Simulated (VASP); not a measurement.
# LaMg (Fm-3m) in VASP: further runs

LaMg is run at these levels: r2SCAN; tasks: relaxation of cell and atoms.

All numbers are computed with VASP 6.6.1; they aren't measurements. Logs are shortened: lines on timing, memory, paths and dates and some standing lists are left out, and cuts for length are marked.

## 1. The cell of the first run

Symmetry: Fm-3m, No. 225, cubic system. The conventional cell has a = 6.450 Å, b = 6.450 Å, c = 6.450 Å, α = 90.00°, β = 90.00°, γ = 90.00°. La (site symmetry m-3m) has 6 Mg at 3.23 Å within 4.2 Å. Within 4.2 Å of Mg (site symmetry m-3m) lie 6 La at 3.23 Å.

## 2. Relaxation of cell and atoms, r2SCAN, target pressure 20 GPa, at which the enthalpy is minimised

POSCAR reads:

```
LaMg
1.0
    0.0000000000      3.2250000000      3.2250000000
    3.2250000000      0.0000000000      3.2250000000
    3.2250000000      3.2250000000      0.0000000000
La Mg
1 1
Direct
    0.0000000000      0.0000000000      0.0000000000
    0.5000000000      0.5000000000      0.5000000000
```

INCAR.step1 reads:

```
PREC = Accurate ; ENCUT = 600
ISMEAR = -1 ; SIGMA = 0.05
LREAL = F ; LASPH = T
NELM = 60 ; GGA = PE
ALGO = Normal ; EDIFF = 1E-4
LWAVE = T ; LCHARG = F
```

INCAR.step2 reads:

```
PREC = Accurate ; ENCUT = 600
EDIFF = 1E-6 ; ISMEAR = -1
SIGMA = 0.05 ; LREAL = F
LASPH = T ; NELM = 60
ALGO = Normal ; ISIF = 3
LWAVE = F ; LCHARG = F
METAGGA = R2SCAN ; LMIXTAU = T
IBRION = 2 ; NSW = 80
EDIFFG = -0.03 ; PSTRESS = 200.0
ISTART = 1
```

KPOINTS reads:

```
regular mesh
0
Gamma
  6 6 6
```

Potentials or basis: VASP PAW PBE potentials, release 64 (La, Mg).

Launch:

```console
cat potpaw_PBE.64/La/POTCAR potpaw_PBE.64/Mg/POTCAR > POTCAR
cp INCAR.step1 INCAR
mpirun -np 1 vasp_std > vasp.out
cp INCAR.step2 INCAR
mpirun -np 1 vasp_std > vasp.out
```

OUTCAR:

```text
PREC = Accurate
   ENCUT = 600
   EDIFF = 1E-6
   ISMEAR = -1
   LREAL = F
   LASPH = T
   NELM = 60
   ISIF = 3
   METAGGA = R2SCAN
   IBRION = 2
   NSW = 80
   EDIFFG = -0.03
   PSTRESS = 200.0
   ISTART = 1

 ion  position               nearest neighbor table
   1  0.000  0.000  0.000-   2 3.23   2 3.23   2 3.23   2 3.23   2 3.23   2 3.23
   2  0.500  0.500  0.500-   1 3.23   1 3.23   1 3.23   1 3.23   1 3.23   1 3.23

  LATTYP: Found a face centered cubic cell.
 ALAT       =     6.4500000000

  Lattice vectors:

 A1 = (   0.0000000000,   3.2250000000,   3.2250000000)
 A2 = (   3.2250000000,   0.0000000000,   3.2250000000)
 A3 = (   3.2250000000,   3.2250000000,   0.0000000000)

Analysis of symmetry for initial positions (statically):
=====================================================================
 Subroutine PRICEL returns:
 Original cell was already a primitive cell.

 Routine SETGRP: Setting up the symmetry group for a
 face centered cubic supercell.

 Subroutine GETGRP returns: Found 48 space group operations
 (whereof 48 operations were pure point group operations)
 out of a pool of 48 trial point group operations.

The static configuration has the point symmetry O_h .

Analysis of symmetry for dynamics (positions and initial velocities):
=====================================================================
 Subroutine PRICEL returns:
 Original cell was already a primitive cell.

 Routine SETGRP: Setting up the symmetry group for a
 face centered cubic supercell.

 Subroutine GETGRP returns: Found 48 space group operations
 (whereof 48 operations were pure point group operations)
 out of a pool of 48 trial point group operations.

The dynamic configuration has the point symmetry O_h .

 Subroutine INISYM returns: Found 48 space group operations
 (whereof 48 operations are pure point group operations),
 and found     1 'primitive' translations

----------------------------------------------------------------------------------------

                                     Primitive cell

  volume of cell :      67.0840

  direct lattice vectors                    reciprocal lattice vectors
     0.000000000  3.225000000  3.225000000    -0.155038760  0.155038760  0.155038760
     3.225000000  0.000000000  3.225000000     0.155038760 -0.155038760  0.155038760
     3.225000000  3.225000000  0.000000000     0.155038760  0.155038760 -0.155038760

  length of vectors
     4.560838739  4.560838739  4.560838739     0.268535009  0.268535009  0.268535009

  position of ions in fractional coordinates (direct lattice)
     0.000000000  0.000000000  0.000000000
     0.500000000  0.500000000  0.500000000

  ion indices of the primitive-cell ions
   primitive index   ion index
                 1           1
                 2           2

----------------------------------------------------------------------------------------

 KPOINTS: regular mesh

Automatic generation of k-mesh.
 Grid dimensions read from file:
 generate k-points for:    6    6    6

 Generating k-lattice:

  Cartesian coordinates                     Fractional coordinates (reciprocal lattice)
    -0.025839793  0.025839793  0.025839793     0.166666667  0.000000000  0.000000000
     0.025839793 -0.025839793  0.025839793     0.000000000  0.166666667  0.000000000
     0.025839793  0.025839793 -0.025839793     0.000000000  0.000000000  0.166666667

  Length of vectors
     0.044755835  0.044755835  0.044755835

  Shift w.r.t. Gamma in fractional coordinates (k-lattice)
     0.000000000  0.000000000  0.000000000

 Subroutine IBZKPT returns following result:
 ===========================================

 Found     16 irreducible k-points:

 Following reciprocal coordinates:
            Coordinates               Weight
  0.000000  0.000000  0.000000      1.000000
  0.166667  0.000000  0.000000      8.000000
  0.333333  0.000000  0.000000      8.000000
  0.500000  0.000000  0.000000      4.000000
  0.166667  0.166667  0.000000      6.000000
  0.333333  0.166667  0.000000     24.000000
[... 8 lines left out ...]
 -0.333333  0.333333  0.166667     24.000000
 -0.333333  0.500000  0.166667     12.000000
   k-points           NKPTS =     16   k-points in BZ     NKDIM =     16   number of bands    NBANDS=     10
   number of dos      NEDOS =    301   number of ions     NIONS =      2
   total plane-waves  NPLWV =  46656
   dimension x,y,z NGX =    36 NGY =   36 NGZ =   36
   dimension x,y,z NGXF=    72 NGYF=   72 NGZF=   72
   ions per type =               1   1
   NGX,Y,Z   is equivalent  to a cutoff of  13.12, 13.12, 13.12 a.u.
   NGXF,Y,Z  is equivalent  to a cutoff of  26.24, 26.24, 26.24 a.u.
 SYSTEM =  unknown system
   PREC   = accura    normal or accurate (medium, high low for compatibility)
   ISTART =      1    job   : 0-new  1-cont  2-samecut
   ICHARG =      0    charge: 1-file 2-atom 10-const
   ISPIN  =      1    spin polarized calculation?
   LNONCOLLINEAR =      F non collinear calculations
   LSORBIT =      F    spin-orbit coupling
   LASPH  =      T    aspherical Exc in radial PAW
   ENCUT  =  600.0 eV  44.10 Ry    6.64 a.u.   9.11  9.11  9.11*2*pi/ulx,y,z
   NELM   =     60;   NELMIN=  2; NELMDL=  0     # of ELM steps
   EDIFF  = 0.1E-05   stopping-criterion for ELM
   LREAL  =      F    real-space projection
   EDIFFG = -.3E-01   stopping-criterion for IOM
   NSW    =     80    number of steps for IOM
   IBRION =      2    ionic relax: 0-MD 1-quasi-New 2-CG
   NFREE  =      1    steps in history (QN), initial steepest desc. (CG)
   ISIF   =      3    stress and relaxation
   ISYM   =      2    0-nonsym 1-usesym 2-fastsym
   POTIM  = 0.5000    time-step for ionic-motion
   TEBEG  =    0.0;   TEEND  =   0.0 temperature during run
   PSTRESS=  200.0 pullay stress
   NELECT =      13.0000    total number of electrons
   NUPDOWN=      -1.0000    fix difference up-down
   EMIN   =  10.00;   EMAX   =-10.00  energy-range for DOS
   EFERMI =   0.00;   METHOD = LEGACY
   ISMEAR =    -1;   SIGMA  =   0.05  broadening in eV -4-tet -1-fermi 0-gaus
   EFERMI_NEDOS =   21; number of points for ismear=-14 and -15
   IALGO  =     38    algorithm
   IMIX   =      4    mixing-type and parameters
     AMIX     =   0.40;   BMIX     =  1.00
     AMIX_MAG =   1.60;   BMIX_MAG =  1.00
  volume/ion in A,a.u.               =      33.54       226.35
  Fermi-wavevector in a.u.,A,eV,Ry     =   0.947363  1.790256 12.211173  0.897496
  Thomas-Fermi vector in A             =   2.075449
   LORBIT       =      0    0 simple, 1 ext, 2 COOP (PROOUT), +10 PAW based schemes
   METAGGA = R2SCAN    functional components
   LHFCALC =     F    Hartree Fock is set to
   AEXX    =    0.0000 exact exchange contribution
   IVDW    =     0    specifies the selected vdW correction
   LEPSILON=     F    determine dielectric tensor
   LRPA    =     F    only Hartree local field effects (RPA)
 conjugate gradient relaxation of ions
 non-spin polarized calculation
  energy-cutoff  :      600.00
  volume of cell :       67.08
 maximum number of plane-waves:      2253
   NGX = 19   NGY = 19   NGZ = 19

--------------------------------------- Ionic step        1  -------------------------------------------

 number of electron      12.9999999 magnetization

 Free energy of the ion-electron system (eV)
  ---------------------------------------------------
  ext. energy  EPLUGINS =         0.00000000
  ---------------------------------------------------
  free energy    TOTEN  =       -33.10818374 eV

  energy without entropy =      -33.07841251  energy(sigma->0) =      -33.09329812

 E-fermi :   4.7640     XC(G=0):  -9.3335

 val. band max:        4.7417922828   @ k =  -0.3333   0.1667   0.0000
 cond. band min:       4.7701001192   @ k =   0.5000   0.1667   0.0000
 fundamental gap:      0.0283078364
 Fermi energy:         4.7639707710

 k-point     1 :       0.0000    0.0000    0.0000
  band No.  band energies     occupation
      1     -29.4513      2.00000
      2     -12.5801      2.00000
      3     -12.5801      2.00000
      4     -12.5801      2.00000
      5       0.0334      2.00000
      6       5.8239      0.00000
      7       5.8239      0.00000
      8       5.8239      0.00000
      9       6.4423      0.00000
     10       6.4423      0.00000

 k-point     2 :       0.1667    0.0000    0.0000
  band No.  band energies     occupation
      1     -29.4464      2.00000
      2     -12.6510      2.00000
      3     -12.5891      2.00000
      4     -12.5891      2.00000
      5       0.4637      2.00000
      6       5.1945      0.00036
      7       5.7272      0.00000
      8       5.7272      0.00000
      9       6.2788      0.00000
     10       6.2789      0.00000
[... 484 lines left out ...]
 VOLUME and BASIS-vectors are now :
 -----------------------------------------------------------------------------
  energy-cutoff  :      600.00
  volume of cell :       50.37
      direct lattice vectors                 reciprocal lattice vectors
    -0.000000000  2.931203310  2.931203310    -0.170578410  0.170578410  0.170578410
     2.931203310  0.000000000  2.931203310     0.170578410 -0.170578410  0.170578410
     2.931203310  2.931203310 -0.000000000     0.170578410  0.170578410 -0.170578410

 POSITION                                       TOTAL-FORCE (eV/Angst)
 -----------------------------------------------------------------------------------
     -0.00000      0.00000      0.00000         0.000000      0.000000     -0.000000
      2.93120      2.93120      2.93120        -0.000000     -0.000000      0.000000
 -----------------------------------------------------------------------------------
    total drift:                                0.000000     -0.000000      0.000000

  FREE ENERGIE OF THE ION-ELECTRON SYSTEM (eV)
  ---------------------------------------------------
  free  energy   TOTEN  =       -32.0651883311 eV

  energy  without entropy=      -32.0399819699  energy(sigma->0) =      -32.05258515

  enthalpy is  TOTEN    =       -25.7775545830 eV   P V=        6.2876337481

--------------------------------------- Ionic step        4  -------------------------------------------

 number of electron      13.0000000 magnetization

 Free energy of the ion-electron system (eV)
  ---------------------------------------------------
  ext. energy  EPLUGINS =         0.00000000
  ---------------------------------------------------
  free energy    TOTEN  =       -31.99901212 eV

  energy without entropy =      -31.97449986  energy(sigma->0) =      -31.98675599

 E-fermi :   7.2072     XC(G=0): -10.5704

 val. band max:        7.1811405761   @ k =   0.1667   0.1667   0.0000
 cond. band min:       7.2380181367   @ k =   0.5000   0.0000   0.0000
 fundamental gap:      0.0568775605
 Fermi energy:         7.2072112449

 k-point     1 :       0.0000    0.0000    0.0000
  band No.  band energies     occupation
      1     -26.2987      2.00000
      2      -9.3749      2.00000
      3      -9.3749      2.00000
      4      -9.3749      2.00000
      5       2.1136      2.00000
      6       8.1022      0.00000
      7       8.1022      0.00000
      8       8.1022      0.00000
      9       9.3955      0.00000
     10       9.4469      0.00000

 k-point     2 :       0.1667    0.0000    0.0000
  band No.  band energies     occupation
      1     -26.2784      2.00000
      2      -9.5898      2.00000
      3      -9.4011      2.00000
      4      -9.4011      2.00000
      5       2.7273      2.00000
      6       7.3995      0.04183
      7       8.1191      0.00000
      8       8.1191      0.00000
      9       8.9074      0.00000
     10       8.9075      0.00000
[... 193 lines left out ...]
 VOLUME and BASIS-vectors are now :
 -----------------------------------------------------------------------------
  energy-cutoff  :      600.00
  volume of cell :       49.83
      direct lattice vectors                 reciprocal lattice vectors
    -0.000000000  2.920618382  2.920618382    -0.171196622  0.171196622  0.171196622
     2.920618382  0.000000000  2.920618382     0.171196622 -0.171196622  0.171196622
     2.920618382  2.920618382 -0.000000000     0.171196622  0.171196622 -0.171196622

 POSITION                                       TOTAL-FORCE (eV/Angst)
 -----------------------------------------------------------------------------------
      5.84124      2.92062      2.92062         0.000000      0.000000      0.000000
      2.92062      2.92062      2.92062        -0.000000     -0.000000     -0.000000
 -----------------------------------------------------------------------------------
    total drift:                                0.000000     -0.000000      0.000000

  FREE ENERGIE OF THE ION-ELECTRON SYSTEM (eV)
  ---------------------------------------------------
  free  energy   TOTEN  =       -31.9990121231 eV

  energy  without entropy=      -31.9744998588  energy(sigma->0) =      -31.98675599

  enthalpy is  TOTEN    =       -25.7792489032 eV   P V=        6.2197632198

 reached required accuracy - stopping structural energy minimisation
```

It took 2.6 min on 1 thread of Intel Xeon 6975P-C (Granite Rapids), shared host; peak memory 0.25 GiB.

Results:

```yaml
Free_energy: -31.9990 eV
Relaxed_volume: 24.91 Å³/atom
Relaxed_cell: a = 4.130 Å, b = 4.130 Å, c = 4.130 Å, α = 60.00°, β = 60.00°, γ = 60.00°
Space_group_after_relaxing_to_0.05_Å: Fm-3m (No. 225)
Energy_change_on_relaxing_the_enthalpy_is_what_falls: +554.6 meV/atom
Ionic_steps: 4
Pressure_after_relaxing: 19.9 GPa
```

The path:
```csv
step,energy change (eV),largest force (eV/Å),pressure (GPa),volume (Å³)
1,0.0000,0.0000,3.28,67.08
2,3.3293,0.0000,46.25,38.52
3,1.0430,0.0000,19.11,50.37
4,1.1092,0.0000,19.92,49.83
```

Final structure:
```
CELL_PARAMETERS angstrom
0.00000 2.92062 2.92062
2.92062 0.00000 2.92062
2.92062 2.92062 0.00000
ATOMIC_POSITIONS crystal
La 0.00000 0.00000 0.00000
Mg 0.50000 0.50000 0.50000
```

Caveat: the cell is relaxed towards a set pressure, so the enthalpy falls and the energy may rise; the volume moved by over 15 % at a fixed basis, so the end points are rough; the PAW data sets were made with another functional, which shifts forces and pressure a little; spin-orbit coupling is left out, which moves the levels of the heavy elements.

## 3. Relaxation of cell and atoms, r2SCAN, target pressure 30 GPa, at which the enthalpy is minimised

POSCAR is that of step 2.

INCAR.step1 is that of step 2.

INCAR.step2 reads:

```
PREC = Accurate ; ENCUT = 600
EDIFF = 1E-7 ; ISMEAR = -1
SIGMA = 0.05 ; LREAL = F
LASPH = T ; NELM = 60
ALGO = Normal ; ISIF = 3
LWAVE = F ; LCHARG = F
METAGGA = R2SCAN ; LMIXTAU = T
IBRION = 2 ; NSW = 80
EDIFFG = -0.03 ; PSTRESS = 300.0
ISTART = 1
```

KPOINTS is that of step 2.

Potentials or basis: VASP PAW PBE potentials, release 64 (La, Mg).

Launch:

```console
cat potpaw_PBE.64/La/POTCAR potpaw_PBE.64/Mg/POTCAR > POTCAR
cp INCAR.step1 INCAR
mpirun -np 1 vasp_std > vasp.out
cp INCAR.step2 INCAR
mpirun -np 1 vasp_std > vasp.out
```

OUTCAR:

```text
PREC = Accurate
   ENCUT = 600
   EDIFF = 1E-7
   ISMEAR = -1
   LREAL = F
   LASPH = T
   NELM = 60
   ISIF = 3
   METAGGA = R2SCAN
   IBRION = 2
   NSW = 80
   EDIFFG = -0.03
   PSTRESS = 300.0
   ISTART = 1

 ion  position               nearest neighbor table
   1  0.000  0.000  0.000-   2 3.23   2 3.23   2 3.23   2 3.23   2 3.23   2 3.23
   2  0.500  0.500  0.500-   1 3.23   1 3.23   1 3.23   1 3.23   1 3.23   1 3.23

  LATTYP: Found a face centered cubic cell.
 ALAT       =     6.4500000000

  Lattice vectors:

 A1 = (   0.0000000000,   3.2250000000,   3.2250000000)
 A2 = (   3.2250000000,   0.0000000000,   3.2250000000)
 A3 = (   3.2250000000,   3.2250000000,   0.0000000000)

Analysis of symmetry for initial positions (statically):
[... 150 lines left out ...]
  volume of cell :       67.08
 maximum number of plane-waves:      2253
   NGX = 19   NGY = 19   NGZ = 19

--------------------------------------- Ionic step        1  -------------------------------------------

 number of electron      12.9999999 magnetization

 Free energy of the ion-electron system (eV)
  ---------------------------------------------------
  ext. energy  EPLUGINS =         0.00000000
  ---------------------------------------------------
  free energy    TOTEN  =       -33.10818493 eV

  energy without entropy =      -33.07841424  energy(sigma->0) =      -33.09329959

 E-fermi :   4.7640     XC(G=0):  -9.3334

 val. band max:        4.7417840246   @ k =  -0.3333   0.1667   0.0000
 cond. band min:       4.7700928029   @ k =   0.5000   0.1667   0.0000
 fundamental gap:      0.0283087783
 Fermi energy:         4.7639625863
[... 572 lines left out ...]
--------------------------------------- Ionic step        5  -------------------------------------------

 number of electron      13.0000000 magnetization

 Free energy of the ion-electron system (eV)
  ---------------------------------------------------
  ext. energy  EPLUGINS =         0.00000000
  ---------------------------------------------------
  free energy    TOTEN  =       -31.15349751 eV

  energy without entropy =      -31.13216021  energy(sigma->0) =      -31.14282886

 E-fermi :   8.3919     XC(G=0): -11.1047

 val. band max:        8.3881596025   @ k =   0.3333   0.3333   0.0000
 cond. band min:       8.3943521879   @ k =  -0.1667   0.1667   0.0000
 fundamental gap:      0.0061925854
 Fermi energy:         8.3919339127
[... 239 lines left out ...]
  energy  without entropy=      -31.1321602101  energy(sigma->0) =      -31.14282886

  enthalpy is  TOTEN    =       -22.8452694673 eV   P V=        8.3082280413

 reached required accuracy - stopping structural energy minimisation
```

Run time: 3.6 min. Hardware: 1 thread of Intel Xeon 6975P-C (Granite Rapids), shared host; peak memory 0.26 GiB.

What came out:

| Item | Value |
| --- | --- |
| Free energy | -31.1535 eV |
| Relaxed volume | 22.19 Å³/atom |
| Relaxed cell | a = 3.974 Å, b = 3.974 Å, c = 3.974 Å, α = 60.00°, β = 60.00°, γ = 60.00° |
| Space group after relaxing (to 0.05 Å) | Fm-3m (No. 225) |
| Energy change on relaxing (the enthalpy is what falls) | +977.3 meV/atom |
| Ionic steps | 5 |
| Pressure after relaxing | 29.9 GPa |

The path:
| step | energy change (eV) | largest force (eV/Å) | pressure (GPa) | volume (Å³) |
| --- | --- | --- | --- | --- |
| 1 | 0.0000 | 0.0000 | 3.29 | 67.08 |
| 2 | 9.8158 | 0.0000 | 148.25 | 26.12 |
| 3 | 1.6421 | 0.0000 | 26.69 | 46.14 |
| 4 | 1.8357 | 0.0000 | 28.73 | 45.02 |
| 5 | 1.9547 | 0.0000 | 29.93 | 44.37 |

Final structure:
```cif
data_structure
_symmetry_space_group_name_H-M 'P 1'
_symmetry_Int_Tables_number 1
_cell_length_a 3.9738
_cell_length_b 3.9738
_cell_length_c 3.9738
_cell_angle_alpha 60.000
_cell_angle_beta 60.000
_cell_angle_gamma 60.000
_cell_volume 44.37
loop_
_atom_site_label
_atom_site_type_symbol
_atom_site_fract_x
_atom_site_fract_y
_atom_site_fract_z
_atom_site_occupancy
La1 La 0.00000 0.00000 0.00000 1
Mg1 Mg 0.50000 0.50000 0.50000 1
```

Levels at points of the mesh, in eV from the Fermi level:
```tsv
k point	band 2	band 3	band 4	band 5	band 6	band 7	band 8	band 9	band 10
(0.00, 0.00, 0.00)	-16.38	-16.38	-16.38	-5.16	0.71	0.71	0.71	2.21	2.33
(0.50, 0.00, 0.00)	-17.53	-16.54	-16.54	-2.86	-0.12	-0.12	0.09	2.07	2.65
(0.50, 0.50, 0.00)	-17.41	-16.78	-16.78	-3.54	-1.94	1.44	2.41	2.41	2.89
```

Caveat: the cell is relaxed towards a set pressure, so the enthalpy falls and the energy may rise; the volume moved by over 15 % at a fixed basis, so the end points are rough; the PAW data sets were made with another functional, which shifts forces and pressure a little; spin-orbit coupling is left out, which moves the levels of the heavy elements.
